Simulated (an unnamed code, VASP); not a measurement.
# PtS2 (2H PtS2 monolayer) in two plane-wave programs, part 2 of 2

Aim: how closely do two programs agree when they are given the same cell, functional and k mesh? Of the first pair: The structure shown is the start of the unnamed-code relaxation below; VASP solves that cell, so the two are compared at the walk's first step.

VASP 6.6.1 and the unnamed code.

So far. Step 4 (Comparison): The forces differ by 20 meV/Å r.m.s., which is 27.9 % of the r.m.s. force of 0.071 eV/Å (both taken over all components). Where the cell holds vacuum, a pressure given here is an average over it and none of the material. Step 6 (unnamed code: relaxation, PBE): This is the run of step 2 again, met here at its other cell.

### Step 9. The unnamed code: relaxation, PBE

Level of this step: the unnamed code beside VASP: Kohn-Sham DFT, plane waves, PBE (unnamed code).

The two programs are compared at the cell with which this relaxation starts, whose forces are those of its first step.

The structure compared here is the start of the unnamed-code relaxation; VASP solves that cell, so the two are compared at the walk's first step.

File input.yaml:

```yaml
crystal:
  lattice:
    - [3.07034, 0.0, 0.0]
    - [-1.53517, 2.658992, 0.0]
    - [0.0, 0.0, 16.12]
  atoms:
    - { symbol: Pt, position: [0.0, 0.0, 0.5] }
    - { symbol: S, position: [0.33333333, 0.66666667, 0.59681733] }
    - { symbol: S, position: [0.33333333, 0.66666667, 0.40318267] }
kpoints:
  mp_grid: { grid: [6, 6, 1] }
scf:
  occupations: { method: fermi_dirac, width: 0.05 }
  max_iter: 100
hamiltonian:
  xc: pbe
relax:
  adjacent_minimum: "off"
  f_tol: 0.05
  max_steps: 40
  cell: { fix: [c, alpha, beta] }
```

Launch:

```
> dft run input.yaml --threads 4 --pin off --max-ram 10240MiB --backend cpu --events-out ev --progress --plain --runs-dir out
```

Numbers of over 12 decimals in the logs are rounded to 6 here.

What it wrote:

```text
[...]
Crystal: 3 atoms, lattice volume = 131.604 Å³
Basis set: ecut = 420 eV, 2549 PW (Γ), exchange–correlation on 48×48×216 points (8 copies of the dense FFT grid, shifted against one another)
Bands: 19, of which v1, the nominal top of the filled ones, is band 15 counted from 1 (14 counted from 0)
Symmetry: 12 space group operations
[...]
k-points: 7 of 36 (time reversal used)
[...]
P = ⅓ Tr σ = 0.0269 GPa (0.269 kbar)
--- Relaxed structure (6 steps of the walk, 6 accepted, 2 SCFs on fresh bases) ---
[...]
cell:  # Å, volume = 167.3242 Å³
    - [3.462036, 0.0, 0.0]
    - [-1.731018, 2.998211, 0.0]
    - [0.0, 0.0, 16.12]
  atoms:
    - { symbol: Pt, position: [3.7007434429898743e-17, 3.28954968574308e-17, 0.5] }
    - { symbol: S, position: [0.333333, 0.666667, 0.587442] }
    - { symbol: S, position: [0.333333, 0.666667, 0.412558] }
[key lines of the parts left out:]
SCF converged after 5 iterations
Free energy (F): -14326.466099 eV
Fermi energy:    0.104971 eV
```

It took 3.7 s on 4 threads of Arm Neoverse V2, shared host; peak memory 0.39 GiB.

### Step 10. VASP: single point, PBE, start cell, pair 3

The same cell, functional, mesh and smearing now go to VASP, with its own data sets.

File INCAR:

```
SYSTEM = PtS2
PREC = Accurate
ENCUT = 400
EDIFF = 1E-06
NELM = 120
ISMEAR = -1
SIGMA = 0.05
LREAL = .FALSE.
ALGO = Normal
GGA = PE
NBANDS = 17
LASPH = .TRUE.
LORBIT = 11
LWAVE = .FALSE.
LCHARG = .FALSE.
ISIF = 2
GGA_COMPAT = .FALSE.
```

File POSCAR:

```
PtS2
1.0
    3.0703400000      0.0000000000      0.0000000000
   -1.5351700000      2.6589920000      0.0000000000
    0.0000000000      0.0000000000     16.1200000000
Pt S
1 2
Direct
    0.0000000000      0.0000000000      0.5000000000
    0.3333332707      0.6666665413      0.5968173077
    0.3333332707      0.6666665413      0.4031826923
```

File KPOINTS:

```
Automatic mesh
0
Gamma
6 6 1
0 0 0
```

The projector-augmented-wave data sets are Pt and S (PBE family, release 64).

Launch:

```
> mpirun -np 1 vasp_std
```

What it wrote:

```text
[... set-up lines as in an earlier step ...]
 entering main loop
       N       E                     dE             d eps       ncg     rms          rms(c)
DAV:   1     0.140286005178E+03    0.14029E+03   -0.76530E+03   246   0.837E+02
DAV:   2    -0.416055597399E+01   -0.14445E+03   -0.13947E+03   320   0.191E+02
DAV:   3    -0.136704432017E+02   -0.95099E+01   -0.94126E+01   275   0.586E+01
DAV:   4    -0.138651101189E+02   -0.19467E+00   -0.19453E+00   345   0.912E+00
[...]
DAV:  12    -0.128422510532E+02    0.62171E-04   -0.76848E-05   285   0.882E-02    0.587E-02
DAV:  13    -0.128422335707E+02    0.17483E-04   -0.48227E-05   279   0.568E-02    0.203E-02
DAV:  14    -0.128422326980E+02    0.87272E-06   -0.67534E-06   279   0.211E-02
   1 F= -.12842233E+02 E0= -.12832090E+02  d E =-.202862E-01
```

Parts of OUTCAR (step 10):

```text
  Total        8.4641624      8.4641596      4.8102117      0.0000000     -0.0000000      0.0000000
  in kB      103.0447882    103.0447543     58.5606962      0.0000000     -0.0000000      0.0000000
  external PRESSURE =      88.2167463 kB  Pullay stress =       0.0000000 kB

 POSITION                                       TOTAL-FORCE (eV/Angst)
 -----------------------------------------------------------------------------------
      0.00000      0.00000      8.06000         0.000000      0.000000      0.000000
      0.00000      1.77266      9.62070        -0.000000      0.000000      1.540760
      0.00000      1.77266      6.49930        -0.000000      0.000000     -1.540760
 -----------------------------------------------------------------------------------
    total drift:                               -0.000000      0.000330     -0.000000

  FREE ENERGIE OF THE ION-ELECTRON SYSTEM (eV)
  ---------------------------------------------------
  free  energy   TOTEN  =       -12.8422326980 eV

  energy  without entropy=      -12.8219465375  energy(sigma->0) =      -12.83208962

[... 3 further parts left out ...]
[key lines of the parts left out:]
E-fermi :   0.0661
```

### Step 11. Comparison

What differs besides the data sets and the points named for the pairs above, as far as they apply: the data sets hold 30 valence electrons in the unnamed code (on its default PAW (the set named soft_2) files) and 22 in VASP. Total energies have different zeros and are not compared.

Forces (eV/Å; atoms numbered as in POSCAR):

```
atom       unnamed x, y, z          VASP x, y, z
 Pt1   0.000, 0.000, 0.000   0.000, 0.000, 0.000
  S2   0.000, 0.000, 1.587   0.000, 0.000, 1.541
  S3  0.000, 0.000, -1.587  0.000, 0.000, -1.541
```

The forces differ by 22 meV/Å r.m.s., which is 3.0 % of the r.m.s. force of 0.726 eV/Å (both taken over all components). Where the cell holds vacuum, a pressure given here is an average over it and none of the material.

### Step 12. What came out

| Property | Result |
| --- | --- |
| r.m.s. force difference (single point, PBE, start cell, pair 1) | 20 meV/Å |
| r.m.s. force difference (single point, PBE, cell relaxed in part, pair 2) | 21 meV/Å |
| r.m.s. force difference (single point, PBE, start cell, pair 3) | 3.0 % of the r.m.s. force |

What this shows: The r.m.s. force difference is 21 meV/Å (single point, PBE, cell relaxed in part, pair 2), beyond the 12 meV/Å picked in this series as the mark of a large difference. The data sets hold unlike numbers of valence electrons (30 in the unnamed code and 22 in VASP), so part of the differences may come from the potentials. Single point, PBE, start cell, pair 1, VASP with the data sets Pt_sv_GW and S and a cutoff of 430 eV: r.m.s. force difference goes from 20 to 8.1 meV/Å. What causes the difference of the single point, PBE, cell relaxed in part, pair 2 pair stays open here. 1 further pair of this series is not shown here. Such differences can come from data sets, numerical settings and the points named under the comparisons, not from the functional's error against experiment.

[Lines on the potential files, build, host, timing and source positions are cut from VASP's logs without a mark.]

[Logs are printed without paths, hosts, clocks, repeated set-up lines and the standing remarks that a program may print on its own settings, such as how far it seeks lower states.]

[Hosts, paths, dates, database ids (printed as entryN), source tags and the programs' standing remarks are cut or masked in the printed files.]

[VASP runs that did not converge can be left out without a line of their own.]
